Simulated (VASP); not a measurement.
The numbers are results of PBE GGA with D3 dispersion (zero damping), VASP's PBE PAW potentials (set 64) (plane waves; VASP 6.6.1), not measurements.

A VASP calculation is set up with these files.

KPOINTS:
```
Automatic mesh
0
Gamma
15 15 15
0 0 0
```

**POSCAR**
```
VN
1
    0.0000000000     2.0031234783     2.0031234783
    2.0031234783     0.0000000000     2.0031234783
    2.0031234783     2.0031234783     0.0000000000
V N
1 1
Direct
  0.0000000000   0.0000000000   0.0000000000
  0.5000000000   0.5000000000   0.5000000000
```

INCAR:
```
SYSTEM = VN
PREC = Accurate
ENCUT = 520
EDIFF = 1E-7
NELM = 100
ALGO = Normal
LREAL = .FALSE.
LASPH = .TRUE.
ISMEAR = 1
SIGMA = 0.1
GGA = PE
IVDW = 11
LMAXMIX = 4
LWAVE = .FALSE.
LCHARG = .FALSE.
ISIF = 2
```

POTCAR, in this order: V_sv N (PBE.64 set). Program: vasp_std.

Q: Estimate the energy per atom (σ→0), dispersion energy, pressure, band gap (on the k-mesh).

A: 
```json
{
 "energy per atom (σ→0)": "-9.953 eV/atom",
 "dispersion_energy": "-0.736 eV",
 "band gap (on the k-mesh)": "none (metal, semimetal or under 0.01 eV)",
 "pressure": "23.64 GPa"
}
```

File OSZICAR:
```
...
DAV:   9    -0.191696534062E+02    0.39787E-01   -0.11158E-01  3662   0.524E+00    0.274E-01
DAV:  10    -0.191697611748E+02   -0.10777E-03   -0.58331E-03  3220   0.911E-01    0.259E-01
DAV:  11    -0.191696547802E+02    0.10639E-03   -0.47066E-04  3200   0.299E-01    0.455E-02
DAV:  12    -0.191696639538E+02   -0.91735E-05   -0.10960E-04  3250   0.959E-02    0.665E-02
DAV:  13    -0.191696530676E+02    0.10886E-04   -0.41593E-05  3215   0.557E-02    0.744E-03
DAV:  14    -0.191696531782E+02   -0.11060E-06   -0.11221E-06  3155   0.142E-02    0.189E-03
DAV:  15    -0.191696532084E+02   -0.30203E-07   -0.17545E-07  2166   0.672E-03
   1 F= -.19905490E+02 E0= -.19905157E+02  d E =-.100044E-02
```

The compound is VN in the rock salt structure, which distorts at low temperature. This cell is one point of a volume scan, at 0.94 of the reference volume. The run is not spin-polarised, so no magnetic state was tried. VASP warned that the highest band is occupied, so more bands are needed.
